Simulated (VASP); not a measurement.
Computed with PBE GGA, VASP's PBE PAW potentials (set 64) (plane waves; VASP 6.6.1).

VASP ran on this input.

**INCAR**
```
! general
SYSTEM   =  Au(111) slab
PREC     =  Normal
ENCUT    =  400   ! plane-wave cut-off (eV)
LREAL    =  F
LASPH    =  T   ! aspherical one-centre terms

! electronic loop
EDIFF    =  1E-5   ! SCF stop (eV)
NELM     =  100   ! most electronic steps
NELMIN   =  4
ALGO     =  Normal   ! blocked Davidson
LMAXMIX  =  6   ! l cut-off of mixed one-centre charges

! smearing
ISMEAR   =  1
SIGMA    =  0.1   ! width (eV)

! functional
GGA      =  PE   ! PBE

! ions
IBRION   =  2   ! conjugate gradients
NSW      =  50   ! most ionic steps
ISIF     =  2   ! forces and stress, cell fixed
EDIFFG   =  -0.03   ! ionic stop

! output
LWAVE    =  T
LCHARG   =  F

! other
LDIPOL   =  T
IDIPOL   =  3
DIPOL    =  0.5 0.5 0.5
```

KPOINTS:
```
Automatic mesh
0
Gamma
11 11 1
0 0 0
```

**POSCAR**
```
Au(111) slab
1.0
  2.9382408865   0.0000000000   0.0000000000
 -1.4691204433   2.5445914276   0.0000000000
  0.0000000000   0.0000000000  24.8730899263
Au
4
Cartesian
  0.0000000000   0.0000000000   8.8379560588
  1.4691219124   0.8481962943  11.2370153284
 -0.0000014692   1.6963951333  13.6360745979
  0.0000000000   0.0000000000  16.0351338675
```

POTCAR, in this order: Au (PBE.64 set). Program: vasp_std.

Output of the run:

OUTCAR:
```
 ion  position               nearest neighbor table
   1  0.000  0.000  0.355-   2 2.94   2 2.94   2 2.94
   2  0.667  0.333  0.452-   3 2.94   1 2.94   3 2.94   1 2.94   1 2.94   3 2.94
   3  0.333  0.667  0.548-   2 2.94   4 2.94   2 2.94   4 2.94   4 2.94   2 2.94
   4  0.000  0.000  0.645-   3 2.94   3 2.94   3 2.94
  LATTYP: Found a hexagonal cell.
 ALAT       =     2.9382408865
 C/A-ratio  =     8.4652997787
 Subroutine PRICEL returns:
 Original cell was already a primitive cell.
 Subroutine GETGRP returns: Found 12 space group operations
The static configuration has the point symmetry D_3d.
The dynamic configuration has the point symmetry D_3d.
 Subroutine INISYM returns: Found 12 space group operations
 Subroutine IBZKPT returns following result:
 Found     16 irreducible k-points:

 Following reciprocal coordinates:
            Coordinates               Weight
  0.000000  0.000000  0.000000      1.000000
  0.090909  0.000000  0.000000      6.000000
  0.181818  0.000000  0.000000      6.000000
  0.272727  0.000000  0.000000      6.000000
  0.363636  0.000000  0.000000      6.000000
  0.454545  0.000000  0.000000      6.000000
  0.090909  0.090909  0.000000      6.000000
  0.181818  0.090909  0.000000     12.000000
  0.272727  0.090909  0.000000     12.000000
  0.363636  0.090909  0.000000     12.000000
  0.454545  0.090909  0.000000      6.000000
  0.181818  0.181818  0.000000      6.000000
  0.272727  0.181818  0.000000     12.000000
  0.363636  0.181818  0.000000     12.000000
  0.272727  0.272727  0.000000      6.000000
  0.363636  0.272727  0.000000      6.000000
   k-points           NKPTS =     16   k-points in BZ     NKDIM =     16   number of bands    NBANDS=     26
   number of dos      NEDOS =    301   number of ions     NIONS =      4
   total plane-waves  NPLWV =  24696
   dimension x,y,z NGX =    14 NGY =   14 NGZ =  126
   dimension x,y,z NGXF=    28 NGYF=   28 NGZF=  252
...
```

File OSZICAR:
```
       N       E                     dE             d eps       ncg     rms          rms(c)
DAV:   1     0.261354101433E+03    0.26135E+03   -0.17264E+04   848   0.117E+03
DAV:   2    -0.429253783373E+00   -0.26178E+03   -0.25476E+03  1078   0.253E+02
DAV:   3    -0.129431764047E+02   -0.12514E+02   -0.12058E+02   946   0.537E+01
DAV:   4    -0.132075947782E+02   -0.26442E+00   -0.26321E+00  1036   0.817E+00
DAV:   5    -0.132135820696E+02   -0.59873E-02   -0.59848E-02   992   0.122E+00    0.139E+01
DAV:   6    -0.122898092632E+02    0.92377E+00   -0.29955E+00   918   0.129E+01    0.960E+00
DAV:   7    -0.122478656268E+02    0.41944E-01   -0.34598E-01   910   0.472E+00    0.350E+00
DAV:   8    -0.122412928729E+02    0.65728E-02   -0.11151E-01   918   0.439E+00    0.649E-01
DAV:   9    -0.122372761650E+02    0.40167E-02   -0.21481E-02   982   0.194E+00    0.102E-01
DAV:  10    -0.122374156122E+02   -0.13945E-03   -0.23371E-03   964   0.422E-01    0.556E-02
DAV:  11    -0.122374378998E+02   -0.22288E-04   -0.28202E-04   960   0.215E-01    0.234E-02
DAV:  12    -0.122374842330E+02   -0.46333E-04   -0.19667E-05   660   0.326E-02    0.109E-02
DAV:  13    -0.122375026316E+02   -0.18399E-04   -0.41130E-06   560   0.209E-02    0.269E-03
DAV:  14    -0.122375198666E+02   -0.17235E-04   -0.19123E-06   558   0.986E-03    0.117E-03
DAV:  15    -0.122375258200E+02   -0.59535E-05   -0.36149E-07   464   0.445E-03
   1 F= -.12237526E+02 E0= -.12237697E+02  d E =-.122375E+02
       N       E                     dE             d eps       ncg     rms          rms(c)
DAV:   1    -0.122382146013E+02   -0.69473E-03   -0.44887E-01   832   0.344E+00    0.804E-02
DAV:   2    -0.122386142205E+02   -0.39962E-03   -0.41618E-03   876   0.473E-01    0.444E-02
DAV:   3    -0.122385918696E+02    0.22351E-04   -0.16560E-04   898   0.736E-02    0.274E-02
DAV:   4    -0.122385925242E+02   -0.65456E-06   -0.39518E-05   856   0.395E-02
   2 F= -.12238593E+02 E0= -.12238747E+02  d E =-.106670E-02
       N       E                     dE             d eps       ncg     rms          rms(c)
DAV:   1    -0.122385140260E+02    0.77844E-04   -0.47487E-01   832   0.354E+00    0.882E-02
DAV:   2    -0.122389384458E+02   -0.42442E-03   -0.44471E-03   862   0.487E-01    0.471E-02
DAV:   3    -0.122389145465E+02    0.23899E-04   -0.18583E-04   886   0.782E-02    0.295E-02
DAV:   4    -0.122389158480E+02   -0.13015E-05   -0.42754E-05   866   0.432E-02
   3 F= -.12238916E+02 E0= -.12239043E+02  d E =-.139003E-02
       N       E                     dE             d eps       ncg     rms          rms(c)
DAV:   1    -0.122389151690E+02   -0.62247E-06   -0.19946E-03   832   0.230E-01    0.291E-03
DAV:   2    -0.122389165597E+02   -0.13907E-05   -0.13810E-05   432   0.318E-02    0.238E-03
DAV:   3    -0.122389167259E+02   -0.16624E-06   -0.18804E-06   416   0.104E-02    0.137E-03
DAV:   4    -0.122389167830E+02   -0.57053E-07   -0.48756E-07   416   0.448E-03
   4 F= -.12238917E+02 E0= -.12239045E+02  d E =-.139096E-02
```

**OUTCAR**
```
------------------------ aborting loop because EDIFF is reached ----------------------------------------
  FORCE on cell =-STRESS in cart. coord.  units (eV):
  Direction    XX          YY          ZZ          XY          YZ          ZX
  --------------------------------------------------------------------------------------
  Total       -2.1711088     -2.1711091     -0.2536620      0.0000000      0.0000000      0.0000000
  in kB      -18.7049679    -18.7049705     -2.1853994      0.0000000      0.0000000      0.0000000
  external PRESSURE =     -13.1984459 kB  Pullay stress =       0.0000000 kB
  volume of cell :      185.97
      direct lattice vectors                 reciprocal lattice vectors
     2.938240887  0.000000000  0.000000000     0.340339693  0.196495199  0.000000000
    -1.469120443  2.544591428  0.000000000     0.000000000  0.392990399  0.000000000
     0.000000000  0.000000000 24.873089926     0.000000000  0.000000000  0.040204092
 POSITION                                       TOTAL-FORCE (eV/Angst)
 -----------------------------------------------------------------------------------
      0.00000      0.00000      8.83749         0.000000      0.000000      0.029579
      1.46912      0.84820     11.24849        -0.000000      0.000000      0.001109
     -0.00000      1.69640     13.62460         0.000000     -0.000000     -0.001109
      0.00000      0.00000     16.03560         0.000000      0.000000     -0.029579
 -----------------------------------------------------------------------------------
    total drift:                                0.000000     -0.000000      0.000000
  FREE ENERGIE OF THE ION-ELECTRON SYSTEM (eV)
  ---------------------------------------------------
  free  energy   TOTEN  =       -12.2389167830 eV

  energy  without entropy=      -12.2393007226  energy(sigma->0) =      -12.23904476

 reached required accuracy - stopping structural energy minimisation
```
(Selected blocks of OUTCAR.)

CONTCAR:
```
Au(111) slab
   1.00000000000000
     2.9382408865000000    0.0000000000000000    0.0000000000000000
    -1.4691204433000000    2.5445914275999999    0.0000000000000000
     0.0000000000000000    0.0000000000000000   24.8730899263000005
  Au
     4
Direct
     0.0000000000000000    0.0000000000000000    0.3553032548052457
     0.6666669999999968    0.3333330000000032    0.4522352696127579
     0.3333330000000032    0.6666669999999968    0.5477647303872422
     0.0000000000000000    0.0000000000000000    0.6446967451947544
```

The cell is a thin slab with vacuum, built from Au (fcc): (111) face.
